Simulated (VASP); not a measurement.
# LuSnAu: single point with PBE

The system is LuSnAu, a slab with vacuum.

```
Sn Lu Au
1.0
     4.52283    0.00000    0.00000
     2.29900    3.91952    0.00000
     0.00000    0.00000   15.40199
Sn Lu Au
2 2 2
Direct
  0.11263 0.04001 0.07027
  0.38440 0.45352 0.30230
  0.79129 0.68227 0.18340
  0.04177 0.07646 0.42816
  0.44453 0.39934 0.11628
  0.77184 0.74402 0.35169
```

The cell was built by a generator and needn't be a form met in nature.

```json
{
 "Program": "VASP 6.6.1",
 "Task": "single point",
 "Functional": "PBE",
 "Potentials or basis": "VASP PAW PBE potentials, release 64 (Sn_d, Lu, Au)",
 "Cutoff": "520 eV",
 "k mesh": "4 × 4 × 1",
 "Occupations": "fermi-dirac, width 0.05 eV",
 "Spin": "no spin polarisation"
}
```

The largest force is 4.258 eV/Å. The band gap on the k mesh is none (metal or under the smearing width).

Forces on the atoms (eV/Å):
```
Sn   0.277  0.478 -0.497
Sn   1.829 -2.036 -0.390
Lu  -0.074  1.415 -1.991
Lu   1.398  0.688  0.363
Au  -0.614 -1.475 -0.540
Au  -2.816  0.931  3.055
```

Levels at points of the mesh, in eV from the Fermi level:
| k point | band 48 | band 49 | band 50 | band 51 | band 52 | band 53 |
| --- | --- | --- | --- | --- | --- | --- |
| (0.00, 0.00, 0.00) | -0.55 | 0.13 | 0.15 | 0.18 | 0.93 | 1.64 |
| (0.50, 0.00, 0.00) | -1.41 | -0.94 | -0.77 | 0.06 | 0.50 | 0.88 |
| (0.00, 0.50, 0.00) | -1.43 | -0.84 | -0.78 | 0.10 | 0.50 | 0.86 |
| (0.50, 0.50, 0.00) | -1.45 | -0.85 | -0.63 | 0.11 | 0.47 | 0.91 |

Run time: 15 min on 1 thread of Intel(R) Xeon(R) Platinum 8259CL CPU @ 2.50GHz (Skylake/Cascade Lake) (shared host), peak memory 0.48 GiB.

Caveat: the k mesh is coarse (spacing up to 0.40 Å⁻¹), so the values aren't converged. The run has no spin-orbit coupling, so splittings on Au, Lu are missing.
